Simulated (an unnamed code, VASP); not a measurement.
# Cross-check of SnSeS (1T-SnSSe, 1 layer) between VASP and the unnamed code

One calculation is typed for both programs; each brings its own data sets. How far apart do they land? Of the first pair: The structure shown is the start of the unnamed-code relaxation below; VASP solves that cell, so the two are compared at the walk's first step.

Calculated with the unnamed code; plane waves, with VASP 6.6.1 beside it; PBE.

## (1) The starting structure

The cell holds 3 atoms: 1 Se, 1 Sn and 1 S. Its edges and angles: a = 3.785 Å, b = 3.785 Å, c = 19.048 Å, α = 90.0°, β = 90.0°, γ = 120.0°. Vacuum lies along c.

Structure file:

```cif
data_structure
_symmetry_space_group_name_H-M 'P 1'
_symmetry_Int_Tables_number 1
_cell_length_a 3.7850
_cell_length_b 3.7850
_cell_length_c 19.0479
_cell_angle_alpha 90.000
_cell_angle_beta 90.000
_cell_angle_gamma 120.000
_cell_volume 236.32
loop_
_atom_site_label
_atom_site_type_symbol
_atom_site_fract_x
_atom_site_fract_y
_atom_site_fract_z
_atom_site_occupancy
Se1 Se 0.66667 0.33333 0.44624 1
Sn2 Sn 0.00000 0.00000 0.50680 1
S3 S 0.33333 0.66667 0.55376 1
```

## (2) the unnamed code: relaxation, PBE

The unnamed code runs on its default PAW (the set named soft_2) files.

The two programs are compared at the cell with which this relaxation starts, whose forces are those of its first step.

The input, input.yaml:

```yaml
crystal:
  lattice:
    - [3.785, 0.0, 0.0]
    - [-1.8925, 3.2779061533, 0.0]
    - [0.0, 0.0, 19.04787102]
  atoms:
    - { symbol: Se, position: [0.6666666667, 0.3333333333, 0.4462440968] }
    - { symbol: Sn, position: [0.0, 0.0, 0.5067990968] }
    - { symbol: S, position: [0.3333333333, 0.6666666667, 0.5537559032] }
kpoints:
  mp_grid: { grid: [12, 12, 1] }
hamiltonian:
  xc: pbe
scf:
  occupations: { method: fermi_dirac, width: 0.05 }
  convergence: { dr2_threshold: 1.0e-08 }
efield:
  axis: 3
  dipole_correction: true
  ramp_position: 0.97
  ramp_width: 0.04
relax:
  f_tol: 0.01
  cell: { fix: [c, alpha, beta] }
output:
  write_potential: true
  write_density: true
  volumetric_format: npy
```

Launch:

```
$ dft run input.yaml --threads 4 --pin off --max-ram 8192MiB --backend cpu --events-out ev --progress --plain --runs-dir out
```

Numbers of over 12 decimals in the logs are rounded to 6 here.

The log of the run:

```text
Warning: relax.cell: scf.convergence.dr2_threshold = 1e-8 eV is looser than the 3e-10 eV advised for a relaxation that steers and ends on the stress (1e-10 eV for each atom of the cell: 3). What an SCF threshold leaves in a stress goes as its square root, and in the free energy as the threshold itself, and one threshold admits the most on a small cell: [figures from the program's tests cut] Set scf.convergence.dr2_threshold to 3e-10 eV or tighter. The threshold is an SCF's pass mark: one that does not reach it within its budget of iterations ends unconverged, or closes short of it on a stop that the run arms, and scf.convergence.dr2_threshold's page says what that costs each kind of run
Engine: dft, aarch64-unknown-linux-gnu
Pseudopotentials: kind: paw
Pseudopotential: Se, paw, valence charge 16, recommended cutoff 420 eV (normal), Se.paw
Pseudopotential: Sn, paw, valence charge 14, recommended cutoff 420 eV (normal), Sn.paw
Pseudopotential: S, paw, valence charge 6, recommended cutoff 420 eV (normal), S.paw
Functional definition: PBE
  parameter kappa = 0.804
  parameter beta = 0.066725
  exchange = pbe_x(kappa = kappa, mu = beta*pi^2/3)
  correlation = pbe_c(beta = beta)
Crystal: 3 atoms, lattice volume = 236.325 Å³
Basis set: ecut = 420 eV, 4623 PW (Γ), exchange–correlation on 54×54×256 points (8 copies of the dense FFT grid, shifted against one another)
Bands: 22, of which v1, the nominal top of the filled ones, is band 18 counted from 1 (17 counted from 0)
Symmetry: 6 space group operations
Space group: P3m1 (ITA 156), of the structure as read, at distance tolerance 6.2e-5 Å
k-points: 19 of 144 (time reversal used)
Non-local potential: Se, projectors of the file, l = 0: 2, l = 1: 2, l = 2: 3, l = 3: 1
Non-local potential: Sn, projectors of the file, l = 0: 2, l = 1: 2, l = 2: 2, l = 3: 2
Non-local potential: S, projectors of the file, l = 0: 2, l = 1: 2, l = 2: 2
PAW form: soft (Blöchl's): semilocal exchange-correlation on the pseudo side does not see the compensation charge
PAW one-centre angular grid: Se, 590 points (default); XC on 64 Gauss nodes
PAW one-centre angular grid: Sn, 590 points (default); XC on 64 Gauss nodes
PAW one-centre angular grid: S, 110 points (default); XC on 64 Gauss nodes
Initial density: superposition of atomic densities (neutral atoms: chi_scale 0, normalization atom), corrected by the library's trained network
Initial wavefunctions: pseudopotential atomic-orbital guess
Functional: x = pbe(κ = 0.804, μ = 0.219515), c = pbe(β = 0.066725)
SCF iter   1: F=—  HF=-12393.689038 eV  |F-HF|=—  |Δ(HF+E_count)|=         —  Δρ=2.32e-3  dr2=2.43e-2  ethr=1.77e-3  p=0.026 e·Å  D=1.97e-2 V/Å  ΔV_dip=-0.38 eV  dr2_dipole=6.94e-4  V_vac-E_F(+/−)=5.15/5.53 eV  ⟨swp⟩=9.9  Hψ=2767  notcnv=0
efield: sawtooth ramp at fractional position 0.9700 (set: `efield.ramp_position`, or a place that a band, a saddle search or an elastic batch's reference lends), width 0.0400; the density the first Hamiltonian is built on has a dipole p = 0.026 e·Å; the dipole correction subtracts the counter field D = 1.97e-2 V/Å, which shifts the + side's vacuum level by -0.38 eV against the − side's; the planar-averaged density in the ramp window peaks in size at 1.6e-5 e/Å³
preconditioner: auto → Resta (q_TF=auto, 1.994 Å⁻¹)  ε∞=1.5  [insulator: Δε(μ)=1.255 eV  Ē_g=16.724 eV  σ=0.050 eV  W_gap=1.00  n_scr=30 (ndim 8)  ℏωp=12.3 eV  f_vac=0.704  D(μ)=0.00/eV (n_scr^D=0)  ε∞_Penn≈1.5  vacuum switching on, ρ_ref=2.0e-2 e/Å³]
SCF iter   2: F=—  HF=-12393.679999 eV  |F-HF|=—  |Δ(HF+E_count)|=   9.04e-3  Δρ=8.14e-4  dr2=4.15e-3  ethr=6.74e-5  p=0.010 e·Å  D=7.72e-3 V/Å  ΔV_dip=-0.15 eV  dr2_dipole=5.02e-4  V_vac-E_F(+/−)=5.15/5.29 eV  ⟨swp⟩=2.6  Hψ=803  notcnv=0
SCF iter   3: F=—  HF=-12393.680073 eV  |F-HF|=—  |Δ(HF+E_count)|=   7.35e-5  Δρ=4.97e-4  dr2=3.17e-3  ethr=1.15e-5  p=0.020 e·Å  D=1.55e-2 V/Å  ΔV_dip=-0.30 eV  dr2_dipole=8.19e-4  V_vac-E_F(+/−)=5.07/5.37 eV  ⟨swp⟩=2.6  Hψ=683  notcnv=0
SCF iter   4: F=—  HF=-12393.679630 eV  |F-HF|=—  |Δ(HF+E_count)|=   4.43e-4  Δρ=2.39e-4  dr2=1.38e-4  ethr=8.80e-6  p=0.012 e·Å  D=9.41e-3 V/Å  ΔV_dip=-0.18 eV  dr2_dipole=1.16e-6  V_vac-E_F(+/−)=5.13/5.30 eV  ⟨swp⟩=2.1  Hψ=538  notcnv=0
SCF iter   5: F=—  HF=-12393.679815 eV  |F-HF|=—  |Δ(HF+E_count)|=   1.86e-4  Δρ=3.98e-5  dr2=3.64e-6  ethr=3.83e-7  p=0.011 e·Å  D=8.52e-3 V/Å  ΔV_dip=-0.16 eV  dr2_dipole=3.20e-7  V_vac-E_F(+/−)=5.14/5.30 eV  ⟨swp⟩=2.5  Hψ=628  notcnv=0
[...]
SCF 7 converged in 6 iterations: F = -12396.391173 eV  dr2 = 1.49e-9
relax step   7: F+E_penalty+E_count = -12396.39117321 eV  Δ(F+E_penalty+E_count) = -2.458e-4 eV  max|allowed force component| = 5.020e-3 eV/Å  Δτ_max = 0.0027 Å  P = +0.005 GPa  Ω = 236.465 Å³  energy of the carried Pulay correction = -1.856e-5 eV  fix = [c, alpha, beta]  reactions: c +0.013 GPa  (6 SCF iters, accepted)
Initial wavefunctions: pseudopotential atomic-orbital guess (no wavefunctions were taken with the density)
iter 1 solved again at ethr=5.87e-7 eV; its pass at ethr=3.10e-3 eV (dr2=2.11e-4 eV) is discarded
SCF iter   1: F=—  HF=-12396.390258 eV  |F-HF|=—  |Δ(HF+E_count)|=         —  Δρ=5.57e-5  dr2=1.54e-7  ethr=5.87e-7  p=-0.023 e·Å  D=-1.76e-2 V/Å  ΔV_dip=0.34 eV  dr2_dipole=1.45e-10  V_vac-E_F(+/−)=5.91/5.57 eV  ⟨swp⟩=4.2  Hψ=3612  notcnv=0
efield: sawtooth ramp at fractional position 0.9700 (set: `efield.ramp_position`, or a place that a band, a saddle search or an elastic batch's reference lends), width 0.0400; the density the first Hamiltonian is built on has a dipole p = -0.023 e·Å; the dipole correction subtracts the counter field D = -1.76e-2 V/Å, which shifts the + side's vacuum level by +0.34 eV against the − side's; the planar-averaged density in the ramp window peaks in size at 7.1e-6 e/Å³
eigensolver tolerance schedule: the retry pair's looser diagonalisation over-reported the residual by 1369.79 of it (diagonalisation noise at 0.35 of the residual, at the tolerance the schedule requests for it); recorded, not acted on — ethr = c·dr2/N_el stays at c = 1.0e-1
preconditioner: auto → Resta (q_TF=auto, 1.994 Å⁻¹)  ε∞=2.1  [insulator: Δε(μ)=0.968 eV  Ē_g=9.396 eV  σ=0.050 eV  W_gap=1.00  n_scr=30 (ndim 8)  ℏωp=9.7 eV  f_vac=0.661  D(μ)=0.00/eV (n_scr^D=0)  ε∞_Penn≈2.1  vacuum switching on, ρ_ref=6.4e-3 e/Å³]
SCF iter   2: F=—  HF=-12396.390842 eV  |F-HF|=—  |Δ(HF+E_count)|=   5.84e-4  Δρ=2.79e-5  dr2=4.12e-8  ethr=4.28e-10  p=-0.023 e·Å  D=-1.76e-2 V/Å  ΔV_dip=0.34 eV  dr2_dipole=3.49e-10  V_vac-E_F(+/−)=5.91/5.57 eV  ⟨swp⟩=3.0  Hψ=847  notcnv=0
SCF iter   3: F=—  HF=-12396.391179 eV  |F-HF|=—  |Δ(HF+E_count)|=   3.38e-4  Δρ=1.82e-6  dr2=5.16e-8  ethr=1.14e-10  p=-0.023 e·Å  D=-1.76e-2 V/Å  ΔV_dip=0.34 eV  dr2_dipole=1.36e-8  V_vac-E_F(+/−)=5.91/5.57 eV  ⟨swp⟩=3.2  Hψ=649  notcnv=0
SCF iter   4: F=-12396.391181 eV  HF=-12396.391181 eV  |F-HF|=7.17e-8  |Δ(HF+E_count)|=   1.32e-6  Δρ=4.44e-7  dr2=2.15e-9  ethr=2.78e-11  p=-0.023 e·Å  D=-1.76e-2 V/Å  ΔV_dip=0.34 eV  dr2_dipole=2.82e-11  V_vac-E_F(+/−)=5.91/5.57 eV  ⟨swp⟩=10.0  Hψ=2914  notcnv=0
SCF 8 converged in 4 iterations: F = -12396.391181 eV  dr2 = 2.15e-9
relax step   8: F+E_penalty+E_count = -12396.39118089 eV  Δ(F+E_penalty+E_count) = -7.672e-6 eV  max|allowed force component| = 5.046e-3 eV/Å  Δτ_max = 0.0000 Å  P = -0.004 GPa  Ω = 236.465 Å³  fix = [c, alpha, beta]  reactions: c +0.003 GPa  stress off target by 8.04e-3 GPa on what of the cell is left free  SCF on the basis re-selected at this cell (its energy is not comparable with the rows above)  (4 SCF iters)
basis re-selected at this cell: Δ(F+E_penalty+E_count) = -7.672e-6 eV, ΔP = -0.010 GPa vs the last step (what re-selecting the basis moved, of the pressure what is left beyond the Pulay correction that the steps carried, after the strain that the cell walked since its last selection, with what the two solves' SCF thresholds leave and, on support functions, any second-order correction that the steps lacked; it is no m [...]
WARN: The input density's exchange-correlation potential varies sharply where the density is thin. Do not read a vacuum level from v_tot or v_xc, or from such a field of the output density. On a cell that repeats whose density bears no net charge and no dipole along the vacuum's axis use v_es (v_loc + v_h of the components); under efield.dipole_correction with no amplitude use v_es + v_field, which holds any external [...]
SCF converged after 4 iterations
Free energy (F): -12396.391181 eV
Harris-Foulkes:  -12396.391181 eV  (|F-HF|=7.17e-8)
Internal energy: -12396.391175 eV  (E = F + TS)
E sigma→0 (E₀):  -12396.391178 eV
Entropy (-TS):   -0.000006 eV (-0.002 meV/atom)
Fermi energy:    -1.554604 eV
Dipole field:    D = -0.017631 V/Å  (p = -0.023041 e·Å, saw-weighted, corrected)
Work function:   Φ+ = 5.9072 eV   Φ− = 5.5713 eV
Levels:          The Fermi level and band energies are counted from a zero that moves with the ramp; work functions are not
--- Per-component energies (eV) ---
  E_band       = -829.343547
  E_kinetic    = 410.950878
  E_local      = -21502.037730  (includes V_loc(G=0)·N_el)
  E_nonlocal   = -597.909920
  E_hartree    = 10644.145404
  E_xc         = -581.402842
  E_vxc        = -278.828851  (∫ρ·V_xc dr)
  E_paw        = -6653.323588  (= ΣΔE_a)
  E_vpaw       = -149.696881  (= ΣTr[D̂ρ^β])
  E_aug_tail   = -0.000610  (compensation charges beyond the density's cutoff)
  E_efield     = 0.000203  (sawtooth field / dipole correction)
  E_vefield    = -0.119325  (∫n·V_field dr)
  E_ewald      = 5883.187030
  E_smearing   = -0.000006  (= −TS)
  E_closure    = 0.000000  (closes the sum)
  Σ components = -12396.391181   (vs F -12396.391181, Δ=0.00e0)
--- Forces (eV/Å), atoms counted from 1 ---
  atom   1  Se     0.00000000     0.00000000     0.00092700
  atom   2  Sn    -0.00000000     0.00000000    -0.00504410
  atom   3  S      0.00000000    -0.00000000     0.00412162
  max |Σ_I F_I| component: 4.51e-6 eV/Å
--- Stress (GPa, compression-positive) ---
       -0.008040       0.000000       0.000000
        0.000000      -0.008040      -0.000000
        0.000000      -0.000000       0.003097
  P = ⅓ Tr σ = -0.0043 GPa (-0.043 kbar)
--- Band table (eV; the first three rows and the last of 19) ---
  k-point 0: bands = [... 14 lower, -2.9620, -2.9620, -2.0638, -2.0638, -0.4078, 1.2113, 2.7330, 2.7330]
  k-point 1: bands = [... 14 lower, -3.1122, -3.0943, -2.4930, -2.0701, -0.0737, 1.6298, 2.5871, 2.8944]
  k-point 2: bands = [... 14 lower, -3.4565, -3.2847, -2.9900, -2.1240, 0.2081, 1.9729, 3.0048, 3.2783]
  k-point 18: bands = [... 14 lower, -5.5933, -5.3066, -2.9825, -2.8431, -0.0432, 3.4165, 3.5295, 4.6551]
--- Relaxed structure (7 steps of the walk, 7 accepted, 1 SCFs on fresh bases) ---
  F+E_penalty+E_count = -12396.39118089 eV   max|allowed force component| = 5.046e-3 eV/Å   (the final SCF, on the basis selected at the relaxed cell)
  cell:  # Å, volume = 236.4654 Å³
    - [3.786128, 0, 0]
    - [-1.893064, 3.278883, 0]
    - [0, 0, 19.04787102]
  atoms:
    - { symbol: Se, position: [0.666667, 0.333333, 0.420241] }
    - { symbol: Sn, position: [-3.2853917796924125e-19, 0, 0.505035] }
    - { symbol: S, position: [0.333333, 0.666667, 0.581523] }
```

Elapsed: 16 s, on 4 threads of Arm Neoverse V2, shared host; peak memory 0.55 GiB.

## (3) VASP: single point, PBE, start cell, pair 1

The same cell, functional, mesh and smearing now go to VASP, with its own data sets.

Lines of VASP's logs that name or quote its potential files are left out.

The input, INCAR:

```
SYSTEM = SnSeS
PREC = Accurate
ENCUT = 400
EDIFF = 1E-06
NELM = 120
ISMEAR = -1
SIGMA = 0.05
LREAL = .FALSE.
ALGO = Normal
GGA = PE
NBANDS = 19
LORBIT = 11
LWAVE = .FALSE.
LCHARG = .FALSE.
ISIF = 2
LDIPOL = .TRUE.
IDIPOL = 3
DIPOL = 0.5 0.5 0.502
LVHAR = .TRUE.
LASPH = .TRUE.
GGA_COMPAT = .FALSE.
EFERMI = MIDGAP
NELMDL = -8
```

The input, POSCAR:

```
SnSeS
1.0
    3.7850000000      0.0000000000      0.0000000000
   -1.8925000000      3.2779060000      0.0000000000
    0.0000000000      0.0000000000     19.0478710000
Se Sn S
1 1 1
Direct
    0.6666666158      0.3333332316      0.4462440973
    0.0000000000      0.0000000000      0.5067991063
    0.3333333842      0.6666667684      0.5537559027
```

The input, KPOINTS:

```
Automatic mesh
0
Gamma
12 12 1
0 0 0
```

The projector-augmented-wave data sets are Se, Sn_d and S (PBE family, release 64).

Launch:

```
$ mpirun -np 1 vasp_std
```

The log of the run:

```text
[banner, memory and clock lines left out]
running    1 mpi-ranks, on    1 nodes
 distrk:  each k-point on    1 cores,    1 groups
 distr:  one band on    1 cores,    1 groups

 POSCAR found type information on POSCAR SeSnS
 POSCAR found :  3 types and       3 ions
 LDA part: xc-table for (Slater+PW92), standard interpolation
 POSCAR, INCAR and KPOINTS ok, starting setup
 FFT: planning ... GRIDC
 FFT: planning ... GRID_SOFT
 FFT: planning ... GRID
 WAVECAR not read
 entering main loop
       N       E                     dE             d eps       ncg     rms          rms(c)
DAV:   1     0.187833028372E+03    0.18783E+03   -0.10348E+04   826   0.951E+02
DAV:   2     0.925575300612E+01   -0.17858E+03   -0.17379E+03   972   0.236E+02
DAV:   3    -0.985412353627E+01   -0.19110E+02   -0.19050E+02   879   0.966E+01
DAV:   4    -0.104389017911E+02   -0.58478E+00   -0.58437E+00  1032   0.193E+01
DAV:   5    -0.104467316099E+02   -0.78298E-02   -0.78292E-02  1068   0.208E+00
DAV:   6    -0.104470192427E+02   -0.28763E-03   -0.28763E-03  1130   0.301E-01
DAV:   7    -0.104470221834E+02   -0.29406E-05   -0.29407E-05  1092   0.326E-02
DAV:   8    -0.104470222810E+02   -0.97587E-07   -0.97759E-07   936   0.531E-03    0.111E+01
DAV:   9    -0.985705806848E+01    0.58996E+00   -0.10831E+00  1052   0.121E+01    0.748E+00
DAV:  10    -0.980264782168E+01    0.54410E-01   -0.81577E-01   980   0.693E+00    0.109E+00
DAV:  11    -0.977596794673E+01    0.26680E-01   -0.17680E-01   946   0.460E+00    0.614E-01
DAV:  12    -0.977668783687E+01   -0.71989E-03   -0.75836E-03   844   0.621E-01    0.253E-01
DAV:  13    -0.977666509634E+01    0.22741E-04   -0.16465E-03  1088   0.570E-01    0.162E-01
DAV:  14    -0.977668525665E+01   -0.20160E-04   -0.47281E-04   880   0.163E-01    0.832E-02
[...]
DAV:  18    -0.977691774557E+01   -0.84222E-04   -0.59168E-06   811   0.113E-02    0.599E-03
DAV:  19    -0.977697053249E+01   -0.52787E-04   -0.74956E-06   732   0.966E-03    0.444E-03
DAV:  20    -0.977697771600E+01   -0.71835E-05   -0.51880E-07   796   0.331E-03    0.204E-03
DAV:  21    -0.977698438883E+01   -0.66728E-05   -0.22223E-07   780   0.289E-03    0.222E-03
DAV:  22    -0.977698783499E+01   -0.34462E-05   -0.98287E-08   821   0.147E-03    0.566E-04
DAV:  23    -0.977699105143E+01   -0.32164E-05   -0.10293E-07   807   0.113E-03    0.141E-03
DAV:  24    -0.977699378352E+01   -0.27321E-05   -0.48349E-08   743   0.784E-04    0.548E-04
DAV:  25    -0.977699476780E+01   -0.98428E-06   -0.16873E-08   802   0.538E-04
   1 F= -.97769948E+01 E0= -.97769947E+01  d E =-.217504E-06
```

(Continued in part 2 of 2.)

[Lines on the potential files, build, host, timing and source positions are cut from VASP's logs without a mark.]

[Logs are printed without paths, hosts, clocks, repeated set-up lines and the standing remarks that a program may print on its own settings, such as how far it seeks lower states.]

[Hosts, paths, dates, database ids (printed as entryN), source tags and the programs' standing remarks are cut or masked in the printed files.]

[VASP runs that did not converge can be left out without a line of their own.]
